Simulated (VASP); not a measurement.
Here is the system:

```xyz
2
Lattice="0.0000 3.1347 3.1347 3.1347 0.0000 3.1347 3.1347 3.1347 0.0000" Properties=species:S:1:pos:R:3 pbc="T T T"
Hg     6.2693     6.2693     6.2693
Se     1.5673     1.5673     1.5673
```

Method: PBE GGA, VASP's PBE PAW potentials (set 64) (plane waves; VASP 6.6.1). Settings: 480 eV cut-off, 10×10×10 Γ-centred mesh, first-order Methfessel-Paxton smearing of 0.10 eV, potentials Hg Se.

Each row applies one change to this cell, which was relaxed at other settings and keeps the small stress of the first row; at a fixed cut-off the stress holds a Pulay part, so it need not integrate to ΔE exactly. Stress is in GPa, positive when the cell is compressed.

| change | ΔE (meV/atom) | σxx | σyy | σzz | largest shear component, with its sign (GPa) |
|---|---|---|---|---|---|
| none | 0.0 | 0.01 | 0.01 | 0.01 | 0.00 |
| uniaxial strain of -2.0 % along z | … | … | … | … | … |
| uniaxial strain of +4.0 % along y | 7.4 | -1.31 | -1.96 | -1.31 | 0.00 |
| isotropic strain of -2.0 % | … | … | … | … | … |

Question: Fill in the missing entries.

Answer: 
- isotropic strain of -2.0 %, ΔE (meV/atom): 16.5
- isotropic strain of -2.0 %, σxx: 3.02
- isotropic strain of -2.0 %, σyy: 3.02
- isotropic strain of -2.0 %, σzz: 3.02
- isotropic strain of -2.0 %, largest shear component, with its sign (GPa): 0.00
- uniaxial strain of -2.0 % along z, ΔE (meV/atom): 2.2
- uniaxial strain of -2.0 % along z, σxx: 0.82
- uniaxial strain of -2.0 % along z, σyy: 0.82
- uniaxial strain of -2.0 % along z, σzz: 1.09
- uniaxial strain of -2.0 % along z, largest shear component, with its sign (GPa): 0.00

Failed runs are left out, and for metals the shear rows, which the mesh's noise covers.

The compound is HgSe in the zinc blende structure.
